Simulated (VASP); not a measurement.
Output of a VASP run:

OUTCAR:
```
 ion  position               nearest neighbor table
   1  0.000  0.000  0.000-   4 2.72   4 2.72   3 2.75   2 2.75   2 2.75   3 2.75   3 2.75   2 2.75
                             3 2.75   2 2.75   4 2.77   4 2.77
   2  0.500  0.500  0.000-   3 2.72   3 2.72   1 2.75   4 2.75   1 2.75   4 2.75   4 2.75   1 2.75
                             4 2.75   1 2.75   3 2.77   3 2.77
   3  0.000  0.500  0.500-   2 2.72   2 2.72   1 2.75   1 2.75   1 2.75   4 2.75   1 2.75   4 2.75
                             4 2.75   4 2.75   2 2.77   2 2.77
   4  0.500  0.000  0.500-   1 2.72   1 2.72   2 2.75   2 2.75   2 2.75   3 2.75   2 2.75   3 2.75
                             3 2.75   3 2.75   1 2.77   1 2.77
  LATTYP: Found a base centered orthorhombic cell.
 ALAT       =     5.4353579173
 B/A-ratio  =     1.0202020202
 C/A-ratio  =     0.7142492739
 Subroutine PRICEL returns:
 Original cell was already a primitive cell.
 Subroutine GETGRP returns: Found  8 space group operations
The static configuration has the point symmetry D_2h.
The dynamic configuration has the point symmetry D_2h.
 Subroutine INISYM returns: Found  8 space group operations
 Subroutine IBZKPT returns following result:
 Found    105 irreducible k-points:

 Following reciprocal coordinates:
            Coordinates               Weight
  0.000000  0.000000  0.000000      1.000000
  0.125000  0.000000  0.000000      4.000000
  0.250000  0.000000  0.000000      4.000000
  0.375000  0.000000  0.000000      4.000000
  0.500000  0.000000  0.000000      2.000000
  0.000000  0.125000  0.000000      2.000000
  0.125000  0.125000  0.000000      8.000000
  0.250000  0.125000  0.000000      8.000000
  0.375000  0.125000  0.000000      8.000000
  0.500000  0.125000  0.000000      4.000000
  0.000000  0.250000  0.000000      2.000000
  0.125000  0.250000  0.000000      8.000000
  0.250000  0.250000  0.000000      8.000000
  0.375000  0.250000  0.000000      8.000000
  0.500000  0.250000  0.000000      4.000000
  0.000000  0.375000  0.000000      2.000000
  0.125000  0.375000  0.000000      8.000000
  0.250000  0.375000  0.000000      8.000000
  0.375000  0.375000  0.000000      8.000000
  0.500000  0.375000  0.000000      4.000000
  0.000000  0.500000  0.000000      1.000000
  0.125000  0.500000  0.000000      4.000000
  0.250000  0.500000  0.000000      4.000000
  0.375000  0.500000  0.000000      4.000000
  0.500000  0.500000  0.000000      2.000000
  0.125000  0.000000  0.125000      2.000000
  0.250000  0.000000  0.125000      4.000000
  0.375000  0.000000  0.125000      4.000000
  0.500000  0.000000  0.125000      4.000000
 -0.375000  0.000000  0.125000      4.000000
 -0.250000  0.000000  0.125000      4.000000
 -0.125000  0.000000  0.125000      2.000000
  0.125000  0.125000  0.125000      4.000000
  0.250000  0.125000  0.125000      8.000000
  0.375000  0.125000  0.125000      8.000000
  0.500000  0.125000  0.125000      8.000000
 -0.375000  0.125000  0.125000      8.000000
 -0.250000  0.125000  0.125000      8.000000
 -0.125000  0.125000  0.125000      4.000000
  0.125000  0.250000  0.125000      4.000000
   k-points           NKPTS =    105   k-points in BZ     NKDIM =    105   number of bands    NBANDS=     24
   number of dos      NEDOS =    301   number of ions     NIONS =      4
   total plane-waves  NPLWV =  21952
   dimension x,y,z NGX =    28 NGY =   28 NGZ =   28
   dimension x,y,z NGXF=    56 NGYF=   56 NGZF=   56
   ions per type =               1   3
   PREC   = accura    normal or accurate (medium, high low for compatibility)
   ISTART =      0    job   : 0-new  1-cont  2-samecut
   ICHARG =      2    charge: 1-file 2-atom 10-const
   ISPIN  =      1    spin polarized calculation?
   LNONCOLLINEAR =      F non collinear calculations
   LSORBIT =      F    spin-orbit coupling
   INIWAV =      1    electr: 0-lowe 1-rand  2-diag
   ENCUT  =  480.0 eV  35.28 Ry    5.94 a.u.   6.94  6.94  6.94*2*pi/ulx,y,z
   NELM   =    100;   NELMIN=  2; NELMDL= -5     # of ELM steps
   EDIFF  = 0.1E-06   stopping-criterion for ELM
...
```

**OSZICAR**
```
       N       E                     dE             d eps       ncg     rms          rms(c)
DAV:   1     0.448788502790E+03    0.44879E+03   -0.18776E+04  5040   0.161E+03
DAV:   2    -0.123442878465E+02   -0.46113E+03   -0.45330E+03  5136   0.549E+02
DAV:   3    -0.436860036796E+02   -0.31342E+02   -0.30587E+02  7704   0.131E+02
DAV:   4    -0.454980417828E+02   -0.18120E+01   -0.18021E+01  8024   0.335E+01
DAV:   5    -0.455715347972E+02   -0.73493E-01   -0.73416E-01  7752   0.577E+00    0.252E+01
DAV:   6    -0.433735236722E+02    0.21980E+01   -0.42247E+00  6992   0.203E+01    0.867E+00
DAV:   7    -0.429920151681E+02    0.38151E+00   -0.20688E+00  8880   0.112E+01    0.264E+00
DAV:   8    -0.429515676174E+02    0.40448E-01   -0.18437E-01  8072   0.365E+00    0.170E+00
DAV:   9    -0.429386736823E+02    0.12894E-01   -0.22284E-02  6976   0.133E+00    0.456E-01
DAV:  10    -0.429380760767E+02    0.59761E-03   -0.36210E-03  8408   0.545E-01    0.741E-02
DAV:  11    -0.429380588749E+02    0.17202E-04   -0.30145E-04  7768   0.201E-01    0.529E-02
DAV:  12    -0.429380744000E+02   -0.15525E-04   -0.49655E-05  9120   0.673E-02    0.222E-02
DAV:  13    -0.429380772421E+02   -0.28422E-05   -0.77649E-06  7608   0.203E-02    0.543E-03
DAV:  14    -0.429380762583E+02    0.98387E-06   -0.59770E-07  6520   0.781E-03    0.792E-04
DAV:  15    -0.429380762247E+02    0.33545E-07   -0.53939E-08  4664   0.253E-03
   1 F= -.42938076E+02 E0= -.42937817E+02  d E =-.777921E-03
```

OUTCAR:
```
------------------------ aborting loop because EDIFF is reached ----------------------------------------
  FORCE on cell =-STRESS in cart. coord.  units (eV):
  Direction    XX          YY          ZZ          XY          YZ          ZX
  --------------------------------------------------------------------------------------
  Total        0.1158946      0.0308450      0.1158946      0.0000000      0.0000000     -1.9687703
  in kB        3.1738282      0.8447037      3.1738282      0.0000000      0.0000000    -53.9156926
  external PRESSURE =       2.3974534 kB  Pullay stress =       0.0000000 kB
  volume of cell :       58.50
      direct lattice vectors                 reciprocal lattice vectors
     3.882200446  0.000000000  0.038822004     0.257611636  0.000000000 -0.002576116
     0.000000000  3.882200446  0.000000000     0.000000000  0.257585875  0.000000000
     0.038822004  0.000000000  3.882200446    -0.002576116  0.000000000  0.257611636
  FREE ENERGIE OF THE ION-ELECTRON SYSTEM (eV)
  ---------------------------------------------------
  free  energy   TOTEN  =       -42.9380762247 eV

  energy  without entropy=      -42.9372983037  energy(sigma->0) =      -42.93781692
```
(Selected blocks of OUTCAR.)

File POSCAR:
```
NbIr3
1
    3.8822004460     0.0000000000     0.0388220045
    0.0000000000     3.8822004460     0.0000000000
    0.0388220045     0.0000000000     3.8822004460
Nb Ir
1 3
Direct
  0.0000000000   0.0000000000   0.0000000000
  0.5000000000   0.5000000000   0.0000000000
  0.0000000000   0.5000000000   0.5000000000
  0.5000000000   0.0000000000   0.5000000000
```

Question: Write an INCAR and KPOINTS that could have produced this output.

Answer: This is not unique; one that fits is the input of the run itself, PBEsol GGA, plane waves, VASP's PBE PAW potentials (set 64).

File KPOINTS:
```
Automatic mesh
0
Gamma
8 8 8
0 0 0
```

INCAR:
```
ALGO=Normal
EDIFF=1E-7
ENCUT=480
GGA=PS
ISIF=2
ISMEAR=1
LASPH=.True.
LCHARG=.False.
LMAXMIX=6
LREAL=.False.
LWAVE=.False.
NELM=100
PREC=Accurate
SIGMA=0.1
SYSTEM=NbIr3
```

POTCAR, in this order: Nb_sv Ir (PBE.64 set). Program: vasp_std.

The structure comes from a computed database's NbIr3 entry (Pm-3m); how it stands against other phases isn't given here. This cell was strained or had an atom moved on purpose.
